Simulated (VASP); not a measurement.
All values below come from PBEsol GGA, VASP's PBE PAW potentials (set 64) (plane waves; VASP).

VASP ran on this input.

**KPOINTS**
```
Automatic
0
gamma
  14 14 14
0 0 0
```

**INCAR**
```
SYSTEM = EuN
LORBIT = 11   # lm-projected
PREC = Accurate
GGA = PS
LREAL = F   # projection in real space or not
LASPH = T
NEDOS = 601   # DOS grid
ENCUT = 520   # plane-wave cut-off (eV)
LCHARG = T
NELM = 100   # most electronic steps
ISMEAR = -5   # tetrahedra, Bloechl
ISIF = 2   # forces and stress, cell fixed
LMAXMIX = 6   # l cut-off of mixed one-centre charges
LWAVE = F
ALGO = Normal
EDIFF = 1E-7   # SCF stop (eV)
```

File POSCAR:
```
EuN
1
   -0.0000000000     2.5007926934     2.5007926934
    2.5007926934    -0.0000000000     2.5007926934
    2.5007926934     2.5007926934    -0.0000000000
Eu N
1 1
Direct
  0.0000000000   0.0000000000   0.0000000000
  0.5000000000   0.5000000000   0.5000000000
```

POTCAR, in this order: Eu_2 N (PBE.64 set). Program: vasp_std.

The run wrote:

### OUTCAR
```
 ion  position               nearest neighbor table
   1  0.000  0.000  0.000-   2 2.50   2 2.50   2 2.50   2 2.50   2 2.50   2 2.50
   2  0.500  0.500  0.500-   1 2.50   1 2.50   1 2.50   1 2.50   1 2.50   1 2.50
  LATTYP: Found a face centered cubic cell.
 ALAT       =     5.0015853868
 Subroutine PRICEL returns:
 Original cell was already a primitive cell.
 Subroutine GETGRP returns: Found 48 space group operations
The static configuration has the point symmetry O_h .
The dynamic configuration has the point symmetry O_h .
 Subroutine INISYM returns: Found 48 space group operations
 Subroutine IBZKPT returns following result:
 Found    104 irreducible k-points:

 Following reciprocal coordinates:
            Coordinates               Weight
  0.000000  0.000000  0.000000      1.000000
  0.071429  0.000000  0.000000      8.000000
  0.142857  0.000000  0.000000      8.000000
  0.214286  0.000000  0.000000      8.000000
  0.285714  0.000000  0.000000      8.000000
  0.357143  0.000000  0.000000      8.000000
  0.428571  0.000000  0.000000      8.000000
  0.500000  0.000000  0.000000      4.000000
  0.071429  0.071429  0.000000      6.000000
...
```

**OSZICAR**
```
       N       E                     dE             d eps       ncg     rms          rms(c)
DAV:   1     0.639364831296E+02    0.63936E+02   -0.56680E+03  2172   0.116E+03
DAV:   2    -0.730371550465E+01   -0.71240E+02   -0.69037E+02  3130   0.290E+02
DAV:   3    -0.126272749894E+02   -0.53236E+01   -0.51023E+01  3282   0.785E+01
DAV:   4    -0.127628026452E+02   -0.13553E+00   -0.13405E+00  3416   0.993E+00
DAV:   5    -0.127644378373E+02   -0.16352E-02   -0.16207E-02  3214   0.742E-01    0.174E+01
DAV:   6    -0.119029071428E+02    0.86153E+00   -0.52240E+00  3296   0.195E+01    0.154E+01
DAV:   7    -0.119090055270E+02   -0.60984E-02   -0.11807E-01  3138   0.316E+00    0.894E+00
DAV:   8    -0.119173804630E+02   -0.83749E-02   -0.22942E-02  3330   0.188E+00    0.351E-01
DAV:   9    -0.119170112283E+02    0.36923E-03   -0.20990E-03  3360   0.344E-01    0.147E-01
DAV:  10    -0.119170787994E+02   -0.67571E-04   -0.14163E-04  3302   0.139E-01    0.219E-02
DAV:  11    -0.119170806002E+02   -0.18008E-05   -0.76350E-06  3416   0.274E-02    0.115E-02
DAV:  12    -0.119170798277E+02    0.77254E-06   -0.41616E-06  3376   0.177E-02    0.228E-03
DAV:  13    -0.119170799751E+02   -0.14742E-06   -0.13681E-07  1844   0.402E-03    0.555E-04
DAV:  14    -0.119170799906E+02   -0.15477E-07   -0.32969E-08  1676   0.334E-03
   1 F= -.11917080E+02 E0= -.11917080E+02  d E =0.000000E+00
```

File OUTCAR:
```
------------------------ aborting loop because EDIFF is reached ----------------------------------------
  FORCE on cell =-STRESS in cart. coord.  units (eV):
  Direction    XX          YY          ZZ          XY          YZ          ZX
  --------------------------------------------------------------------------------------
  Total        0.0081185      0.0081185      0.0081185      0.0000000      0.0000000      0.0000000
  in kB        0.4158364      0.4158364      0.4158364      0.0000000      0.0000000      0.0000000
  external PRESSURE =       0.4158364 kB  Pullay stress =       0.0000000 kB
  volume of cell :       31.28
      direct lattice vectors                 reciprocal lattice vectors
     0.000000000  2.500792693  2.500792693    -0.199936605  0.199936605  0.199936605
     2.500792693  0.000000000  2.500792693     0.199936605 -0.199936605  0.199936605
     2.500792693  2.500792693  0.000000000     0.199936605  0.199936605 -0.199936605
 POSITION                                       TOTAL-FORCE (eV/Angst)
 -----------------------------------------------------------------------------------
      0.00000      0.00000      0.00000        -0.000000     -0.000000     -0.000000
      2.50079      2.50079      2.50079         0.000000      0.000000      0.000000
 -----------------------------------------------------------------------------------
    total drift:                                0.000000      0.000000      0.000000
  FREE ENERGIE OF THE ION-ELECTRON SYSTEM (eV)
  ---------------------------------------------------
  free  energy   TOTEN  =       -11.9170799906 eV

  energy  without entropy=      -11.9170799906  energy(sigma->0) =      -11.91707999

 total charge

# of ion       s       p       d       tot
------------------------------------------
    1        0.414   6.920   1.208   8.543
    2        1.285   2.269   0.000   3.555
--------------------------------------------------
tot          1.700   9.189   1.208  12.097
```
(Selected blocks of OUTCAR.)

File OUTCAR:
```
 val. band max:        2.0724469867   @ k =   0.0714   0.0714   0.0000

 cond. band min:       2.0216766258   @ k =   0.3571   0.2143   0.0000


 Fermi energy:         2.0335926013

 k-point     1 :       0.0000    0.0000    0.0000
  band No.  band energies     occupation
      1     -12.6375      2.00000
      2     -12.6375      2.00000
      3     -12.6375      2.00000
      4     -10.0218      2.00000
      5       2.5962      0.00000
      6       2.5962      0.00000
      7       2.5962      0.00000
      8       7.3048      0.00000
      9       7.3351      0.00000
     10       7.3351      0.00000

 k-point     2 :       0.0714    0.0000    0.0000
  band No.  band energies     occupation
      1     -12.8297      2.00000
      2     -12.6435      2.00000
      3     -12.6435      2.00000
      4      -9.8243      2.00000
      5       2.3473      0.14323
      6       2.4603      0.00000
      7       2.4603      0.00000
      8       7.3034      0.00000
      9       7.4656      0.00000
     10       7.4656      0.00000

 k-point     3 :       0.1429    0.0000    0.0000
  band No.  band energies     occupation
      1     -13.2675      2.00000
      2     -12.6602      2.00000
      3     -12.6602      2.00000
      4      -9.3704      2.00000
      5       1.7450      2.00299
      6       2.1154      0.70248
      7       2.1154      0.12141
      8       7.2883      0.00000
      9       7.8443      0.00000
     10       7.8535      0.00000

 k-point     4 :       0.2143    0.0000    0.0000
  band No.  band energies     occupation
      1     -13.7625      2.00000
      2     -12.6840      2.00000
      3     -12.6840      2.00000
      4      -8.8492      2.00000
      5       1.0191      2.00000
      6       1.6851      2.01705
      7       1.6851      2.30032
      8       7.4174      0.00000
      9       8.4403      0.00000
     10       8.4407      0.00000

 k-point     5 :       0.2857    0.0000    0.0000
...
```

The 4f electrons are frozen in the core of the lanthanide potential, so 4f levels, which can set the real gap, and their magnetism are missing. For a metal the tetrahedron method with Blöchl corrections gives inexact stress and forces.

The structure comes from a measured EuN entry (Fm-3m) of the Crystallography Open Database, whose conditions weren't checked. It was relaxed first. The Eu_2 potential holds europium divalent, though it is trivalent in EuN. The N 2p bands therefore lack one electron per formula unit. The electron count is odd and the run is not spin-polarised, which forces a metal, so these partly filled bands say nothing about whether real EuN conducts.
